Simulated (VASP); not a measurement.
Computed with PBEsol GGA, VASP's PBE PAW potentials (set 64) (plane waves; VASP 6.6.1).

The input files of a VASP run:

**KPOINTS**
```
Automatic
0
Gamma
 11 11 11
0 0 0
```

POSCAR:
```
Y
1
   -0.0000000000     2.4839866636     2.4839866636
    2.4839866636     0.0000000000     2.4839866636
    2.4839866636     2.4839866636    -0.0000000000
Y
1
Direct
  0.0000000000   0.0000000000   0.0000000000
```

### INCAR
```
! general
SYSTEM  = Y
PREC    = Accurate
ENCUT   = 400   ! plane-wave cut-off (eV)
LREAL   = .FALSE.
LASPH   = .TRUE.

! electronic loop
EDIFF   = 1E-6   ! SCF stop (eV)
NELM    = 100   ! most electronic steps
ALGO    = Normal   ! blocked Davidson
LMAXMIX = 4

! smearing
ISMEAR  = 1
SIGMA   = 0.1   ! width (eV)

! functional
GGA     = PS   ! PBEsol

! ions
IBRION  = 2   ! conjugate gradients
NSW     = 60
ISIF    = 3
EDIFFG  = -0.01   ! ionic stop

! output
LWAVE   = .FALSE.
LCHARG  = .FALSE.
```

POTCAR, in this order: Y_sv (PBE.64 set). Program: vasp_std.

Question: Estimate the energy per atom (σ→0), band gap (on the k-mesh).

Answer: 
* **energy per atom (σ→0)**: -6.802 eV/atom
* **band gap (on the k-mesh)**: none (metal, semimetal or under 0.01 eV)

File OSZICAR:
```
...
       N       E                     dE             d eps       ncg     rms          rms(c)
DAV:   1    -0.680275086883E+01   -0.13071E-03   -0.24130E-03  1506   0.377E-01    0.818E-02
DAV:   2    -0.680264341995E+01    0.10745E-03   -0.20000E-04  1325   0.115E-01    0.270E-02
DAV:   3    -0.680262910676E+01    0.14313E-04   -0.14268E-04  1444   0.743E-02    0.205E-02
DAV:   4    -0.680263069603E+01   -0.15893E-05   -0.17756E-06   844   0.116E-02    0.156E-02
DAV:   5    -0.680263467292E+01   -0.39769E-05   -0.89090E-06  1443   0.144E-02    0.377E-03
DAV:   6    -0.680263463737E+01    0.35548E-07   -0.44169E-08   510   0.174E-03
   3 F= -.68026346E+01 E0= -.68023855E+01  d E =0.352723E-05
```

The structure was generated: Y was put into the fcc type (Fm-3m), which need not be its known phase. This run relaxes it. Symmetry was kept, so distortions that lower it aren't found. The start is the result of an earlier pass.
